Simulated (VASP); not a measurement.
Output of a VASP run:

OSZICAR:
```
...
  14 F= -.28712950E+03 E0= -.28712950E+03  d E =-.522222E-02
       N       E                     dE             d eps       ncg     rms          rms(c)
DAV:   1    -0.287129827866E+03   -0.32883E-03   -0.44989E-01  1460   0.262E+00    0.131E-01
DAV:   2    -0.287130550832E+03   -0.72297E-03   -0.87674E-03  1716   0.334E-01    0.832E-02
DAV:   3    -0.287130469851E+03    0.80981E-04   -0.21827E-04  1731   0.790E-02    0.550E-02
DAV:   4    -0.287130432787E+03    0.37064E-04   -0.19798E-04  1690   0.753E-02    0.175E-02
DAV:   5    -0.287130437774E+03   -0.49863E-05   -0.61859E-05  1444   0.315E-02
  15 F= -.28713044E+03 E0= -.28713044E+03  d E =-.616038E-02
       N       E                     dE             d eps       ncg     rms          rms(c)
DAV:   1    -0.287132062839E+03   -0.16301E-02   -0.62963E-01  1458   0.314E+00    0.176E-01
DAV:   2    -0.287133035167E+03   -0.97233E-03   -0.13180E-02  1780   0.427E-01    0.108E-01
DAV:   3    -0.287132886373E+03    0.14879E-03   -0.39707E-04  1764   0.984E-02    0.676E-02
DAV:   4    -0.287132831454E+03    0.54919E-04   -0.33251E-04  1666   0.797E-02    0.218E-02
DAV:   5    -0.287132830497E+03    0.95686E-06   -0.46413E-05  1340   0.317E-02
  16 F= -.28713283E+03 E0= -.28713283E+03  d E =-.239272E-02
       N       E                     dE             d eps       ncg     rms          rms(c)
DAV:   1    -0.287132839672E+03   -0.82187E-05   -0.32590E-03  1567   0.226E-01    0.179E-02
DAV:   2    -0.287132846547E+03   -0.68752E-05   -0.82327E-05  1724   0.341E-02    0.847E-03
DAV:   3    -0.287132847000E+03   -0.45263E-06   -0.32023E-06  1060   0.869E-03    0.448E-03
DAV:   4    -0.287132848243E+03   -0.12433E-05   -0.17220E-06  1026   0.515E-03
  17 F= -.28713285E+03 E0= -.28713285E+03  d E =-.241047E-02
       N       E                     dE             d eps       ncg     rms          rms(c)
DAV:   1    -0.287133328982E+03   -0.48198E-03   -0.19138E-01  1460   0.173E+00    0.886E-02
DAV:   2    -0.287133598024E+03   -0.26904E-03   -0.34145E-03  1748   0.214E-01    0.547E-02
DAV:   3    -0.287133562371E+03    0.35653E-04   -0.88428E-05  1724   0.473E-02    0.333E-02
DAV:   4    -0.287133550877E+03    0.11493E-04   -0.79487E-05  1700   0.448E-02    0.818E-03
DAV:   5    -0.287133552914E+03   -0.20363E-05   -0.20952E-05  1171   0.195E-02
  18 F= -.28713355E+03 E0= -.28713355E+03  d E =-.704670E-03
       N       E                     dE             d eps       ncg     rms          rms(c)
DAV:   1    -0.287133553292E+03   -0.24142E-05   -0.58938E-05  1474   0.308E-02    0.428E-03
DAV:   2    -0.287133553722E+03   -0.43039E-06   -0.15210E-06  1042   0.607E-03    0.287E-03
DAV:   3    -0.287133554601E+03   -0.87911E-06   -0.91435E-07  1027   0.483E-03    0.809E-04
DAV:   4    -0.287133555011E+03   -0.40943E-06   -0.26094E-07  1080   0.240E-03
  19 F= -.28713356E+03 E0= -.28713356E+03  d E =-.706767E-03
       N       E                     dE             d eps       ncg     rms          rms(c)
DAV:   1    -0.287133762313E+03   -0.20771E-03   -0.71359E-02  1460   0.105E+00    0.540E-02
DAV:   2    -0.287133849316E+03   -0.87003E-04   -0.12966E-03  1748   0.130E-01    0.330E-02
DAV:   3    -0.287133836350E+03    0.12966E-04   -0.38950E-05  1356   0.287E-02    0.212E-02
DAV:   4    -0.287133831492E+03    0.48580E-05   -0.24007E-05  1212   0.242E-02
  20 F= -.28713383E+03 E0= -.28713383E+03  d E =-.276482E-03
```

OUTCAR:
```
------------------------ aborting loop because EDIFF is reached ----------------------------------------
  FORCE on cell =-STRESS in cart. coord.  units (eV):
  Direction    XX          YY          ZZ          XY          YZ          ZX
  --------------------------------------------------------------------------------------
  Total        0.2374937      4.4719200     -2.2665672      0.0000000      0.0000000      0.0000000
  in kB        0.8178992     15.4007479     -7.8057812      0.0000000      0.0000000      0.0000000
  external PRESSURE =       2.8042886 kB  Pullay stress =       0.0000000 kB
  volume of cell :      465.22
      direct lattice vectors                 reciprocal lattice vectors
     4.204908898  0.000000000  0.000000000     0.237817281  0.000000000  0.000000000
     0.000000000  4.403553333  0.000000000     0.000000000  0.227089335  0.000000000
     0.000000000  0.000000000 25.124819491     0.000000000  0.000000000  0.039801281
 POSITION                                       TOTAL-FORCE (eV/Angst)
 -----------------------------------------------------------------------------------
      0.09989      3.87639     16.80403         0.004242      0.003700      0.002081
      2.20234      2.72894     16.80403         0.004242     -0.003700      0.002081
      4.19916      1.82754     15.79417         0.004612      0.007878     -0.009984
      2.09671      0.37424     15.79417         0.004612     -0.007878     -0.009984
      0.00264      4.03335     14.46129         0.008152     -0.001730      0.005049
      2.10509      2.57198     14.46129         0.008152      0.001730      0.005049
      4.20382      1.83476     13.20074         0.004886      0.006065      0.000015
      2.10137      0.36702     13.20074         0.004886     -0.006065      0.000015
      4.20382      4.03653     11.92408         0.004886      0.006065     -0.000015
      2.10137      2.56880     11.92408         0.004886     -0.006065     -0.000015
      0.00264      1.83158     10.66353         0.008152     -0.001730     -0.005049
      2.10509      0.37020     10.66353         0.008152      0.001730     -0.005049
      4.19916      4.02931      9.33065         0.004612      0.007878      0.009984
      2.09671      2.57602      9.33065         0.004612     -0.007878      0.009984
      0.09989      1.67461      8.32079         0.004242      0.003700     -0.002081
      2.20234      0.52717      8.32079         0.004242     -0.003700     -0.002081
      1.49965      3.98647     16.97355        -0.009665      0.007691     -0.009459
      3.60211      2.61886     16.97355        -0.009665     -0.007691     -0.009459
      1.56356      1.82087     15.77785        -0.008417     -0.009366     -0.002355
      3.66601      0.38091     15.77785        -0.008417      0.009366     -0.002355
      1.57515      4.04118     14.46557        -0.005709      0.002908      0.008199
      3.67761      2.56415     14.46557        -0.005709     -0.002908      0.008199
      1.57331      1.83440     13.20202         0.001898     -0.005211      0.013565
      3.67577      0.36738     13.20202         0.001898      0.005211      0.013565
      1.57331      4.03618     11.92280         0.001898     -0.005211     -0.013565
      3.67577      2.56915     11.92280         0.001898      0.005211     -0.013565
      1.57515      1.83940     10.65925        -0.005709      0.002908     -0.008199
      3.67761      0.36237     10.65925        -0.005709     -0.002908     -0.008199
      1.56356      4.02265      9.34697        -0.008417     -0.009366      0.002355
      3.66601      2.58268      9.34697        -0.008417      0.009366      0.002355
      1.49965      1.78470      8.15127        -0.009665      0.007691      0.009459
      3.60211      0.41708      8.15127        -0.009665     -0.007691      0.009459
 -----------------------------------------------------------------------------------
    total drift:                                0.029176      0.000000     -0.000010
  FREE ENERGIE OF THE ION-ELECTRON SYSTEM (eV)
  ---------------------------------------------------
  free  energy   TOTEN  =      -287.1338314921 eV

  energy  without entropy=     -287.1338314921  energy(sigma->0) =     -287.13383149

 reached required accuracy - stopping structural energy minimisation
```
(Selected blocks of OUTCAR.)

File POSCAR:
```
BN(110) slab
1
    4.2049088984     0.0000000000     0.0000000000
    0.0000000000     4.4035533330     0.0000000000
    0.0000000000     0.0000000000    25.1248194911
B N
16 16
Direct
  0.0000000000   0.9166670000   0.6770830000
  0.5000000000   0.5833330000   0.6770830000
  0.0000000000   0.4166670000   0.6264880000
  0.5000000000   0.0833330000   0.6264880000
  0.0000000000   0.9166670000   0.5758930000
  0.5000000000   0.5833330000   0.5758930000
  0.0000000000   0.4166670000   0.5252980000
  0.5000000000   0.0833330000   0.5252980000
  0.0000000000   0.9166670000   0.4747020000
  0.5000000000   0.5833330000   0.4747020000
  0.0000000000   0.4166670000   0.4241070000
  0.5000000000   0.0833330000   0.4241070000
  0.0000000000   0.9166670000   0.3735120000
  0.5000000000   0.5833330000   0.3735120000
  0.0000000000   0.4166670000   0.3229170000
  0.5000000000   0.0833330000   0.3229170000
  0.3750000000   0.9166670000   0.6770830000
  0.8750000000   0.5833330000   0.6770830000
  0.3750000000   0.4166670000   0.6264880000
  0.8750000000   0.0833330000   0.6264880000
  0.3750000000   0.9166670000   0.5758930000
  0.8750000000   0.5833330000   0.5758930000
  0.3750000000   0.4166670000   0.5252980000
  0.8750000000   0.0833330000   0.5252980000
  0.3750000000   0.9166670000   0.4747020000
  0.8750000000   0.5833330000   0.4747020000
  0.3750000000   0.4166670000   0.4241070000
  0.8750000000   0.0833330000   0.4241070000
  0.3750000000   0.9166670000   0.3735120000
  0.8750000000   0.5833330000   0.3735120000
  0.3750000000   0.4166670000   0.3229170000
  0.8750000000   0.0833330000   0.3229170000
```

Problem. Reconstruct the remaining input files.

Solution. This is not unique; one that fits is the input of the run itself, PBEsol GGA, plane waves, VASP's PBE PAW potentials (set 64).

### KPOINTS
```
Automatic mesh
0
Gamma
5 5 1
0 0 0
```

INCAR:
```
! general
SYSTEM=BN(110) slab
PREC  =Normal
ENCUT =450
LREAL =Auto
LASPH =.True.

! electronic loop
EDIFF =1E-5
NELM  =100
NELMIN=4
ALGO  =Normal

! smearing
ISMEAR=0
SIGMA =0.05

! functional
GGA   =PS

! ions
IBRION=2
NSW   =50
ISIF  =2
EDIFFG=-0.03

! output
LWAVE =.True.
LCHARG=.False.

! other
LDIPOL=.True.
IDIPOL=3
DIPOL =0.5 0.5 0.5
```

POTCAR, in this order: B N (PBE.64 set). Program: vasp_std.

At this cut-off the stress carries a Pulay error, which pulls relaxed volumes low.

The cell is a thin slab with vacuum, built from BN (wurtzite, a metastable high-pressure form): (110) face.
